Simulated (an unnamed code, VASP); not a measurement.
# GeWAu (GeWAu in the AlB2 type): VASP beside the unnamed code

Wanted: the spread between two codes on one cell, functional and k mesh. The cell is generated by rule, not measured, and may not be a known phase. Of the first pair: The cell is taken from a series of runs on this material, whose earlier steps may have relaxed, scaled, displaced or heated it; both programs get it as it stands.

Calculated with the unnamed code; plane waves, with VASP 6.6.1 beside it; PBEsol.

## Step 1: The structure

The structure is hexagonal, space group P-6m2 (No. 187). Conventional cell: a = 4.484 Å, b = 4.484 Å, c = 2.735 Å, α = 90.00°, β = 90.00°, γ = 120.00°. W has 2 W at 2.73 Å and 6 Au at 2.93 Å and 6 Ge at 2.93 Å nearest. Ge has 3 Au at 2.59 Å and 2 Ge at 2.73 Å and 6 W at 2.93 Å nearest. Au has 3 Ge at 2.59 Å and 2 Au at 2.73 Å and 6 W at 2.93 Å nearest. Farther neighbours are not listed.

## Step 2: unnamed code: relaxation of cell and atoms, PBEsol, pair 1

The unnamed code runs on its PAW soft_1 files.

The relaxed volume is the usual yardstick between codes: in a stiff, nearly cubic crystal its relative difference is about their pressure difference at one cell divided by the bulk modulus.

The input, input.yaml:

```yaml
crystal:
  lattice:
    - [4.4838790812, 0.0, 0.0]
    - [-2.2419395406, 3.8831531918, 0.0]
    - [0.0, 0.0, 2.734996066]
  atoms:
    - { symbol: W, position: [0.0, 0.0, 0.0] }
    - { symbol: Ge, position: [0.3333333333, 0.6666666667, 0.5] }
    - { symbol: Au, position: [0.6666666667, 0.3333333333, 0.5] }
kpoints:
  mp_grid: { grid: [9, 9, 10] }
hamiltonian:
  xc: pbesol
  pseudopotentials: { kind: paw, paw: { folder: soft_1 }, xc_functional: pbe }
scf:
  occupations: { method: gaussian, width: 0.1 }
output:
  forces: true
  stress: true
  eigenvalues: true
relax:
  adjacent_minimum: "off"
  f_tol: 0.005
  max_steps: 80
  cell: { stress_tol: 0.05 }
```

Run with:

```sh
dft run input.yaml --threads 4 --pin off --max-ram 12288MiB --backend cpu --events-out ev --progress --plain --runs-dir out
```

Numbers of over 12 decimals in the logs are rounded to 6 here.

The program printed:

```text
Engine: dft, aarch64-unknown-linux-gnu
Pseudopotentials: kind: paw
Pseudopotential: W, paw, valence charge 14, recommended cutoff 420 eV (normal), soft_1/W.paw
Pseudopotential: Ge, paw, valence charge 14, recommended cutoff 420 eV (normal), soft_1/Ge.paw
Pseudopotential: Au, paw, valence charge 19, recommended cutoff 420 eV (normal), soft_1/Au.paw
Functional definition: PBEsol
  exchange = pbesol_x
  correlation = pbesol_c
Crystal: 3 atoms, lattice volume = 47.621 Å³
Basis set: ecut = 420 eV, 939 PW (Γ), exchange–correlation on 60×60×40 points (8 copies of the dense FFT grid, shifted against one another)
Bands: 29, of which v1, the nominal top of the filled ones, is band 24 counted from 1 (23 counted from 0)
Symmetry: 12 space group operations
Space group: P-6m2 (ITA 187), of the structure as read, at distance tolerance 3.6e-5 Å
k-points: 72 of 810 (time reversal used)
Non-local potential: W, projectors of the file, l = 0: 3, l = 1: 2, l = 2: 2, l = 3: 1
Non-local potential: Ge, projectors of the file, l = 0: 2, l = 1: 2, l = 2: 3, l = 3: 1
Non-local potential: Au, projectors of the file, l = 0: 3, l = 1: 2, l = 2: 2, l = 3: 1
PAW form: soft (Blöchl's): semilocal exchange-correlation on the pseudo side does not see the compensation charge
PAW frozen core: W, regenerated for the run's functional, and the local potential with it (the file was generated under x = pbe(κ = 0.804, μ = 0.219515), c = pbe(β = 0.066725))
PAW frozen core: Ge, regenerated for the run's functional, and the local potential with it (the file was generated under x = pbe(κ = 0.804, μ = 0.219515), c = pbe(β = 0.066725))
PAW frozen core: Au, regenerated for the run's functional, and the local potential with it (the file was generated under x = pbe(κ = 0.804, μ = 0.219515), c = pbe(β = 0.066725))
PAW one-centre angular grid: W, 590 points (default); XC on 64 Gauss nodes
PAW one-centre angular grid: Ge, 590 points (default); XC on 64 Gauss nodes
PAW one-centre angular grid: Au, 590 points (default); XC on 64 Gauss nodes
Initial density: superposition of atomic densities (chi_scale 0.1, normalization cell, long waves kept (reshape's long-wave potential 0.00 eV rms))
Initial wavefunctions: pseudopotential atomic-orbital guess
Functional: x = pbesol(κ = 0.804, μ = 0.123457), c = pbesol(β = 0.046)
SCF iter   1: F=—  HF=-27523.235776 eV  |F-HF|=—  |Δ(HF+E_count)|=         —  Δρ=1.94e-1  dr2=3.49e1  ethr=3.10e-3  ⟨swp⟩=4.2  Hψ=7190  notcnv=0
preconditioner: auto → none  [metal: Δε(μ)=0.005 eV  Ē_g=14.715 eV  σ=0.100 eV  W_gap=0.03  n_scr=8 (ndim 8)  ℏωp=30.0 eV  f_vac=0.000  D(μ)=4.21/eV (n_scr^D=56)  sad-step TF]
SCF iter   2: F=—  HF=-27521.341097 eV  |F-HF|=—  |Δ(HF+E_count)|=    1.89e0  Δρ=1.37e-1  dr2=1.91e1  ethr=3.10e-3  ⟨swp⟩=2.2  Hψ=3612  notcnv=0  defer=49
SCF iter   3: F=—  HF=-27518.880467 eV  |F-HF|=—  |Δ(HF+E_count)|=    2.46e0  Δρ=4.67e-2  dr2=2.23e0  ethr=3.10e-3  ⟨swp⟩=3.2  Hψ=3337  notcnv=0  defer=49
SCF iter   4: F=—  HF=-27518.507783 eV  |F-HF|=—  |Δ(HF+E_count)|=   3.73e-1  Δρ=1.61e-2  dr2=2.50e-1  ethr=3.10e-3  ⟨swp⟩=2.3  Hψ=3252  notcnv=0  defer=70
SCF iter   5: F=—  HF=-27518.461089 eV  |F-HF|=—  |Δ(HF+E_count)|=   4.67e-2  Δρ=2.80e-3  dr2=5.48e-3  ethr=5.32e-4  ⟨swp⟩=2.0  Hψ=3455  notcnv=0  defer=70
SCF iter   6: F=—  HF=-27518.457359 eV  |F-HF|=—  |Δ(HF+E_count)|=   3.73e-3  Δρ=9.88e-4  dr2=1.08e-3  ethr=1.16e-5  ⟨swp⟩=2.0  Hψ=3711  notcnv=0  defer=69
SCF iter   7: F=—  HF=-27518.457114 eV  |F-HF|=—  |Δ(HF+E_count)|=   2.45e-4  Δρ=1.90e-4  dr2=2.80e-5  ethr=2.30e-6  ⟨swp⟩=2.0  Hψ=2575  notcnv=0  defer=69
SCF iter   8: F=—  HF=-27518.457094 eV  |F-HF|=—  |Δ(HF+E_count)|=   1.99e-5  Δρ=2.33e-5  dr2=2.11e-7  ethr=5.95e-8  ⟨swp⟩=2.0  Hψ=2711  notcnv=0  defer=69
SCF iter   9: F=-27518.457094 eV  HF=-27518.457094 eV  |F-HF|=1.98e-8  |Δ(HF+E_count)|=  9.35e-10  Δρ=6.71e-6  dr2=2.56e-8  ethr=2.13e-10  ⟨swp⟩=9.1  Hψ=8646  notcnv=0
SCF 1 converged in 9 iterations: F = -27518.457094 eV  dr2 = 2.56e-8
  greatest PAW one-centre occupation: 1.000 electrons in one spin orbital (limit 2), on the Au atom at site 2 (counted from 0), in its partial waves of l = 0
relax step   1: F+E_penalty+E_count = -27518.45709384 eV  Δ(F+E_penalty+E_count) = +0.000e0 eV  max|allowed force component| = 5.551e-17 eV/Å  Δτ_max = 0.0000 Å  P = +0.020 GPa  Ω = 47.621 Å³  (9 SCF iters, dr2 threshold 1.00e-7 eV, accepted)
[...]
relax step   2: F+E_penalty+E_count = -27518.45710390 eV  Δ(F+E_penalty+E_count) = -1.006e-5 eV  max|allowed force component| = 1.604e-16 eV/Å  Δτ_max = 0.0000 Å  P = +0.009 GPa  Ω = 47.629 Å³  energy of the carried Pulay correction = -3.992e-6 eV  (6 SCF iters, dr2 threshold 2.03e-8 eV, accepted)
[...]
relax step   3: F+E_penalty+E_count = -27518.45711140 eV  Δ(F+E_penalty+E_count) = -7.501e-6 eV  max|allowed force component| = 1.449e-16 eV/Å  Δτ_max = 0.0000 Å  P = +0.009 GPa  Ω = 47.629 Å³  stress off target by 1.41e-2 GPa  SCF on the basis re-selected at this cell (its energy is not comparable with the rows above)  (7 SCF iters)
basis re-selected at this cell: Δ(F+E_penalty+E_count) = -7.501e-6 eV, ΔP = -0.000 GPa vs the last step (what re-selecting the basis moved, of the pressure what is left beyond the Pulay correction that the steps carried, after the strain that the cell walked since its last selection, with what the two solves' SCF thresholds leave and, on support functions, any second-order correction that the steps lacked; it is no m [...]
SCF converged after 7 iterations
Free energy (F): -27518.457111 eV
Harris-Foulkes:  -27518.457111 eV  (|F-HF|=1.09e-11)
Internal energy: -27518.443530 eV  (E = F + TS)
E sigma→0 (E₀):  -27518.450321 eV
Entropy (-TS):   -0.013582 eV (-4.527 meV/atom)
Fermi energy:    19.884996 eV
--- Per-component energies (eV) ---
  E_band       = -364.680743
  E_kinetic    = 1094.162946
  E_local      = -4061.963885  (includes V_loc(G=0)·N_el)
  E_nonlocal   = 298.301762
  E_hartree    = 1859.083791
  E_xc         = -552.103445
  E_vxc        = -558.882596  (∫ρ·V_xc dr)
  E_paw        = -20014.210463  (= ΣΔE_a)
  E_vpaw       = -854.468316  (= ΣTr[D̂ρ^β])
  E_aug_tail   = 0.001764  (compensation charges beyond the density's cutoff)
  E_ewald      = -6143.165322
  E_core_change = 1.449323  (= ΣΔE_core)
  E_smearing   = -0.013582  (= −TS)
  E_closure    = 0.000000  (closes the sum)
  Σ components = -27518.457111   (vs F -27518.457111, Δ=0.00e0)
--- Forces (eV/Å), atoms counted from 1 ---
  atom   1  W      0.00000000     0.00000000     0.00000000
  atom   2  Ge     0.00000000    -0.00000000     0.00000000
  atom   3  Au     0.00000000    -0.00000000     0.00000000
  max |Σ_I F_I| component: 3.38e-16 eV/Å
--- Stress (GPa, compression-positive) ---
        0.006033       0.000000       0.000000
        0.000000       0.006033       0.000000
        0.000000       0.000000       0.014056
  P = ⅓ Tr σ = 0.0087 GPa (0.087 kbar)
--- Band table (eV; the first three rows and the last of 72) ---
  k-point 0: bands = [... 20 lower, 16.2963, 16.2963, 18.5772, 21.9511, 21.9511, 22.4709, 22.4709, 25.0712, ... 1 higher]
  k-point 1: bands = [... 20 lower, 16.7856, 16.7856, 18.7310, 20.9044, 20.9044, 23.5726, 23.5726, 24.0593, ... 1 higher]
  k-point 2: bands = [... 20 lower, 17.5162, 17.5162, 19.1687, 19.8302, 19.8302, 21.7020, 24.4555, 24.4555, ... 1 higher]
  k-point 71: bands = [... 20 lower, 17.8661, 18.0830, 18.1455, 20.4657, 20.7878, 21.2443, 21.7871, 22.8471, ... 1 higher]
--- Relaxed structure (2 steps of the walk, 2 accepted, 1 SCFs on fresh bases) ---
  F+E_penalty+E_count = -27518.45711140 eV   max|allowed force component| = 1.449e-16 eV/Å   (the final SCF, on the basis selected at the relaxed cell)
  cell:  # Å, volume = 47.6286 Å³
    - [4.485419, 0.0, 0.0]
    - [-2.242710, 3.884487, 0.0]
    - [0.0, 0.0, 2.733577]
  atoms:
    - { symbol: W, position: [0, 0, 0.0] }
    - { symbol: Ge, position: [0.333333, 0.666667, 0.500000] }
    - { symbol: Au, position: [0.666667, 0.333333, 0.500000] }
```

The job ended after 8.3 s (4 threads of Arm Neoverse V2, shared host; peak memory 0.47 GiB).

## Step 3: VASP: relaxation of cell and atoms, PBEsol, pair 1

The same cell, functional, mesh and smearing now go to VASP, with its own data sets.

Lines of VASP's logs that name or quote its potential files are left out.

The input, INCAR:

```
SYSTEM = GeWAu
PREC = Accurate
ENCUT = 600
EDIFF = 1E-07
NELM = 120
ISMEAR = 0
SIGMA = 0.1
LREAL = .FALSE.
ALGO = Normal
GGA = PS
NBANDS = 21
LASPH = .TRUE.
LORBIT = 11
LWAVE = .FALSE.
LCHARG = .FALSE.
ISIF = 3
IBRION = 2
NSW = 80
EDIFFG = -0.005
GGA_COMPAT = .FALSE.
NELMIN = 4
KPAR = 2
```

The input, POSCAR:

```
GeWAu
1.0
    4.4838790000      0.0000000000      0.0000000000
   -2.2419400000      3.8831530000      0.0000000000
    0.0000000000      0.0000000000      2.7349960000
W Ge Au
1 1 1
Direct
    0.0000000000      0.0000000000      0.0000000000
    0.3333333333      0.6666666667      0.5000000000
    0.6666666667      0.3333333333      0.5000000000
```

The input, KPOINTS:

```
Automatic mesh
0
Gamma
9 9 10
0 0 0
```

Potentials, in the order of the species: W, Ge_d and Au (PBE family, release 64).

Run with:

```sh
mpirun -np 2 vasp_std
```

The program printed:

```text
[banner, memory and clock lines left out]
running    2 mpi-ranks, on    1 nodes
 distrk:  each k-point on    1 cores,    2 groups
 distr:  one band on    1 cores,    1 groups

 POSCAR found type information on POSCAR W GeAu
 POSCAR found :  3 types and       3 ions
|                                                                             |
|               ----> ADVICE to this user running VASP <----                  |
|                                                                             |
|     You enforced a specific xc type in the INCAR file but a different       |
|     [... a line on the potential file left out ...]
|     I HOPE YOU KNOW WHAT YOU ARE DOING!                                     |
|                                                                             |

 LDA part: xc-table for (Slater+PW92), standard interpolation
 POSCAR, INCAR and KPOINTS ok, starting setup
 FFT: planning ... GRIDC
 FFT: planning ... GRID_SOFT
 FFT: planning ... GRID
 WAVECAR not read
 entering main loop
       N       E                     dE             d eps       ncg     rms          rms(c)
DAV:   1     0.253898619873E+03    0.25390E+03   -0.15843E+04  3680   0.345E+03
DAV:   2     0.986150444596E+01   -0.24404E+03   -0.23142E+03  3152   0.775E+02
DAV:   3    -0.217668279766E+02   -0.31628E+02   -0.30381E+02  3539   0.150E+02
DAV:   4    -0.229285886454E+02   -0.11618E+01   -0.11452E+01  3528   0.312E+01
DAV:   5    -0.229540351897E+02   -0.25447E-01   -0.25421E-01  3663   0.483E+00    0.207E+01
DAV:   6    -0.214586170072E+02    0.14954E+01   -0.51389E+00  3428   0.201E+01    0.130E+01
DAV:   7    -0.213161649273E+02    0.14245E+00   -0.63803E-01  3821   0.896E+00    0.417E+00
DAV:   8    -0.212627214793E+02    0.53443E-01   -0.14843E-01  4012   0.443E+00    0.241E+00
DAV:   9    -0.212538634706E+02    0.88580E-02   -0.19022E-02  3762   0.126E+00    0.398E-01
DAV:  10    -0.212532845996E+02    0.57887E-03   -0.34342E-03  4080   0.106E+00    0.799E-02
DAV:  11    -0.212532157838E+02    0.68816E-04   -0.32682E-04  4049   0.315E-01    0.266E-02
DAV:  12    -0.212532136843E+02    0.20995E-05   -0.28928E-05  4084   0.656E-02    0.913E-03
DAV:  13    -0.212532135831E+02    0.10123E-06   -0.20210E-06  3465   0.155E-02    0.466E-03
DAV:  14    -0.212532138225E+02   -0.23943E-06   -0.58292E-07  3590   0.122E-02    0.117E-03
DAV:  15    -0.212532137601E+02    0.62450E-07   -0.25362E-08  1764   0.234E-03
   1 F= -.21253214E+02 E0= -.21246404E+02  d E =-.212532E+02
[...]
2 F= -.21251510E+02 E0= -.21244848E+02  d E =0.170392E-02
[...]
3 F= -.21253786E+02 E0= -.21247028E+02  d E =-.572720E-03
[...]
4 F= -.21253786E+02 E0= -.21247029E+02  d E =-.572258E-03
[...]
5 F= -.21253782E+02 E0= -.21247016E+02  d E =0.410257E-05
[...]
6 F= -.21253787E+02 E0= -.21247027E+02  d E =-.148183E-05
 curvature:  -0.19 expect dE=-0.802E-06 dE for cont linesearch -0.135E-07
 ZBRENT: interpolating
 opt :   0.2580  next Energy=   -21.253788 (dE=-0.149E-05)
 bond charge predicted
       N       E                     dE             d eps       ncg     rms          rms(c)
DAV:   1    -0.212537875381E+02   -0.12364E-06   -0.10021E-06  3692   0.131E-02    0.157E-03
DAV:   2    -0.212537874788E+02    0.59357E-07   -0.12937E-07  1614   0.508E-03    0.997E-04
DAV:   3    -0.212537874843E+02   -0.55425E-08   -0.16423E-08  1542   0.151E-03    0.385E-04
DAV:   4    -0.212537874906E+02   -0.62614E-08   -0.42169E-09  1537   0.869E-04
   7 F= -.21253787E+02 E0= -.21247028E+02  d E =-.147258E-05
 curvature:  -0.13 expect dE=-0.326E-06 dE for cont linesearch -0.598E-07
 trial: gam=-0.00685 g(F)=  0.507E-46 g(S)=  0.253E-05 ort = 0.263E-05 (trialstep = 0.747E+00)
 search vector abs. value=  0.249E-05
 reached required accuracy - stopping structural energy minimisation
```

Hardware: 2 MPI ranks of AMD EPYC 9R45 (Zen 5), shared host.

From OUTCAR (step 3):

```text
ion  position               nearest neighbor table
   1  0.000  0.000  0.000-   3 2.93   3 2.93   2 2.93   2 2.93   3 2.93   3 2.93   2 2.93   2 2.93
                             2 2.93   3 2.93   2 2.93   3 2.93
   2  0.333  0.667  0.500-   3 2.59   3 2.59   3 2.59   1 2.93   1 2.93   1 2.93   1 2.93   1 2.93
                             1 2.93
   3  0.667  0.333  0.500-   2 2.59   2 2.59   2 2.59   1 2.93   1 2.93   1 2.93   1 2.93   1 2.93
                             1 2.93

  LATTYP: Found a hexagonal cell.
 ALAT       =     4.4838790000
 C/A-ratio  =     0.6099620440

 Subroutine GETGRP returns: Found 12 space group operations
 (whereof 12 operations were pure point group operations)

The static configuration has the point symmetry D_3h.

 Found     72 irreducible k-points:

   k-points           NKPTS =     72   k-points in BZ     NKDIM =     72   number of bands    NBANDS=     21

   dimension x,y,z NGX =    36 NGY =   36 NGZ =   24
   dimension x,y,z NGXF=    72 NGYF=   72 NGZF=   48

   ENCUT  =  600.0 eV  44.10 Ry    6.64 a.u.   8.96  8.96  5.46*2*pi/ulx,y,z

   NELECT =      31.0000    total number of electrons

 k-points in reciprocal lattice and weights: Automatic mesh
   0.00000000  0.00000000  0.00000000       0.001
   0.11111111 -0.00000000  0.00000000       0.007
   0.22222222 -0.00000000  0.00000000       0.007
   0.33333333 -0.00000000  0.00000000       0.007
   0.44444444 -0.00000000  0.00000000       0.007
   0.11111111  0.11111111  0.00000000       0.007
   0.22222222  0.11111111  0.00000000       0.015
   0.33333333  0.11111111  0.00000000       0.015
   0.44444444  0.11111111  0.00000000       0.007
[...]
0.33333333  0.22222222  0.50000000       0.015
   0.33333333  0.33333333  0.50000000       0.002

 average (electrostatic) potential at core
       1 -36.2895       2 -70.0298       3 -65.2106

 E-fermi :   9.4101

 k-point     1 :       0.0000    0.0000    0.0000
  band No.  band energies     occupation
    ...
     11       5.1608      2.00000
     12       5.1608      2.00000
     13       5.8154      2.00000
     14       5.8154      2.00000
     15       8.1257      2.00000
     16      11.4673      0.00000
     17      11.4673      0.00000
     18      12.0272      0.00000
     19      12.0272      0.00000
     20      14.6116      0.00000
    ...

 k-point     2 :       0.1111   -0.0000    0.0000
  band No.  band energies     occupation
    ...
     11       5.1596      2.00000
     12       5.1596      2.00000
     13       5.6518      2.00000
     14       5.8194      2.00000
     15       8.6353      2.00000
     16      11.0425      0.00000
     17      11.3794      0.00000
     18      11.3978      0.00000
     19      11.4827      0.00000
     20      14.7909      0.00000
    ...

 k-point     3 :       0.2222   -0.0000    0.0000
  band No.  band energies     occupation
    ...
     10       4.6444      2.00000
     11       5.1371      2.00000
     12       5.1544      2.00000
     13       5.7624      2.00000
     14       5.8413      2.00000
     15       9.4933      0.23941
     16      10.0612      0.00000
     17      10.2970      0.00000
     18      11.2021      0.00000
     19      11.5219      0.00000
    ...

  Total        0.0046318      0.0046318     -0.0106881     -0.0000000      0.0000000      0.0000000
  in kB        0.1564834      0.1564834     -0.3610959     -0.0000000      0.0000000      0.0000000
  external PRESSURE =      -0.0160431 kB  Pullay stress =       0.0000000 kB

  energy-cutoff  :      600.00
  volume of cell :       47.42
      direct lattice vectors                 reciprocal lattice vectors
     4.478623344  0.000000001 -0.000000000     0.223282898  0.128912474 -0.000000000
    -2.239312171  3.878601469 -0.000000000    -0.000000000  0.257824891 -0.000000000
    -0.000000000  0.000000000  2.730040135     0.000000000  0.000000000  0.366294981

 POSITION                                       TOTAL-FORCE (eV/Angst)
 -----------------------------------------------------------------------------------
      0.00000      0.00000      0.00000        -0.000000     -0.000000      0.000000
     -0.00000      2.58573      1.36502         0.000000      0.000000     -0.000000
      2.23931      1.29287      1.36502         0.000000     -0.000000      0.000000
 -----------------------------------------------------------------------------------
    total drift:                                0.000003     -0.000000     -0.000000

  FREE ENERGIE OF THE ION-ELECTRON SYSTEM (eV)
  ---------------------------------------------------
  free  energy   TOTEN  =       -21.2537874906 eV

  energy  without entropy=      -21.2402676674  energy(sigma->0) =      -21.24702758

 reached required accuracy - stopping structural energy minimisation

 total charge
# of ion       s       p       d       tot
------------------------------------------
    1        0.526   0.470   4.136   5.131
    2        1.101   1.168  10.110  12.380
    3        0.639   0.581   8.680   9.900
--------------------------------------------------
tot          2.266   2.219  22.927  27.411

[... 3 further parts left out ...]
```

## Step 4: Comparison

Known differences besides the potentials themselves: the data sets hold 47 valence electrons in the unnamed code (on its PAW soft_1 files) and 31 in VASP; the cutoff is 420 eV in the unnamed code and 600 eV in VASP; the unnamed code makes its cores anew for this functional, VASP keeps those of its PBE data sets; the unnamed code adds a Pulay correction to the stress that steers its cell, VASP none. Total energies have different zeros and are not compared.

Compared:

```tsv
quantity	unnamed code	VASP	difference
volume (Å³)	47.63	47.42	+0.43 %
edge a after relaxation, in the typed setting (Å)	4.485	4.479	+0.15 %
edge c after relaxation, in the typed setting (Å)	2.734	2.730	+0.13 %
```

(Part 1 of 2 ends here.)

[Lines on the potential files, build, host, timing and source positions are cut from VASP's logs without a mark.]

[Logs are printed without paths, hosts, clocks, repeated set-up lines and the standing remarks that a program may print on its own settings, such as how far it seeks lower states.]

[Hosts, paths, dates, database ids (printed as entryN), source tags and the programs' standing remarks are cut or masked in the printed files.]

[VASP runs that did not converge can be left out without a line of their own.]
